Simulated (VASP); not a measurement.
Output of a VASP run:

### OSZICAR
```
       N       E                     dE             d eps       ncg     rms          rms(c)
DAV:   1     0.241715619906E+02    0.24172E+02   -0.34770E+03   464   0.766E+02
DAV:   2    -0.688132863710E+01   -0.31053E+02   -0.29652E+02   648   0.100E+02
DAV:   3    -0.779893495462E+01   -0.91761E+00   -0.91761E+00   568   0.245E+01
DAV:   4    -0.780184664003E+01   -0.29117E-02   -0.29117E-02   696   0.158E+00
DAV:   5    -0.780185063398E+01   -0.39939E-05   -0.39939E-05   584   0.491E-02    0.294E+00
DAV:   6    -0.753484413553E+01    0.26701E+00   -0.57034E-01   512   0.351E+00    0.186E+00
DAV:   7    -0.749095864799E+01    0.43885E-01   -0.23377E-01   584   0.240E+00    0.929E-01
DAV:   8    -0.749037930612E+01    0.57934E-03   -0.95703E-03   536   0.713E-01    0.204E-01
DAV:   9    -0.749034400362E+01    0.35303E-04   -0.12660E-04   640   0.844E-02    0.123E-01
DAV:  10    -0.749036456591E+01   -0.20562E-04   -0.17352E-04   560   0.739E-02    0.272E-02
DAV:  11    -0.749035912376E+01    0.54421E-05   -0.22940E-05   528   0.236E-02    0.103E-02
DAV:  12    -0.749035924634E+01   -0.12257E-06   -0.20750E-06   432   0.849E-03
   1 F= -.74903592E+01 E0= -.74903592E+01  d E =-.749036E+01
```

OUTCAR:
```
------------------------ aborting loop because EDIFF is reached ----------------------------------------
  FORCE on cell =-STRESS in cart. coord.  units (eV):
  Direction    XX          YY          ZZ          XY          YZ          ZX
  --------------------------------------------------------------------------------------
  Total        0.0034994      0.0034994      0.0034994     -0.0000000     -0.0000000      0.0000000
  in kB        0.1344930      0.1344930      0.1344930     -0.0000000     -0.0000000      0.0000000
  external PRESSURE =       0.1344930 kB  Pullay stress =       0.0000000 kB
  volume of cell :       41.69
      direct lattice vectors                 reciprocal lattice vectors
     0.000000000  2.752056015  2.752056015    -0.181682349  0.181682349  0.181682349
     2.752056015  0.000000000  2.752056015     0.181682349 -0.181682349  0.181682349
     2.752056015  2.752056015  0.000000000     0.181682349  0.181682349 -0.181682349
 POSITION                                       TOTAL-FORCE (eV/Angst)
 -----------------------------------------------------------------------------------
      0.00000      0.00000      0.00000         0.000000      0.000000     -0.000000
      2.75206      2.75206      2.75206        -0.000000     -0.000000      0.000000
 -----------------------------------------------------------------------------------
    total drift:                                0.000000      0.000000      0.000000
  FREE ENERGIE OF THE ION-ELECTRON SYSTEM (eV)
  ---------------------------------------------------
  free  energy   TOTEN  =        -7.4903592463 eV

  energy  without entropy=       -7.4903592463  energy(sigma->0) =       -7.49035925

 reached required accuracy - stopping structural energy minimisation
```
(Selected blocks of OUTCAR.)

File POSCAR:
```
MgSe
1
   -0.0000000000     2.7520560148     2.7520560148
    2.7520560148     0.0000000000     2.7520560148
    2.7520560148     2.7520560148     0.0000000000
Mg Se
1 1
Direct
  0.0000000000   0.0000000000   0.0000000000
  0.5000000000   0.5000000000   0.5000000000
```

**Question.** Write an INCAR and KPOINTS that could have produced this output.

**Answer.** Several could match; the one computed here: the input of the run itself, PBE GGA, plane waves, VASP's PBE PAW potentials (set 64).

### INCAR
```
SYSTEM = MgSe
PREC = Accurate
ENCUT = 480
EDIFF = 1E-6
NELM = 100
ALGO = Normal
LREAL = .FALSE.
LASPH = .TRUE.
ISMEAR = 0
SIGMA = 0.05
GGA = PE
LMAXMIX = 4
LWAVE = .FALSE.
LCHARG = .FALSE.
IBRION = 2
ISIF = 3
NSW = 60
EDIFFG = -0.01
```

File KPOINTS:
```
Automatic
0
gamma
8 8 8
0 0 0
```

POTCAR, in this order: Mg Se (PBE.64 set). Program: vasp_std.

The structure comes from a computed database's MgSe entry (Fm-3m); how it stands against other phases isn't given here. It was relaxed first. The start is the result of an earlier pass.
